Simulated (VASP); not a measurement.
Relaxed, unreconstructed slabs of MgS (rock salt). Method: PBE GGA, VASP's PBE PAW potentials (set 64) (plane waves; VASP 6.6.1).

Slab and bulk use different k-meshes, so the surface energy is good to a few per cent at best.

Order the faces (100) [12 atoms], (110) [16 atoms] by surface energy, lowest first.

(100) [12 atoms] (0.40 J/m²), (110) [16 atoms] (0.90 J/m²)

Runs of the series that failed, ran out of time, didn't relax or are held back are left out, and each face is given by its thickest slab.

The cell is a thin slab with vacuum, built from MgS (rock salt).
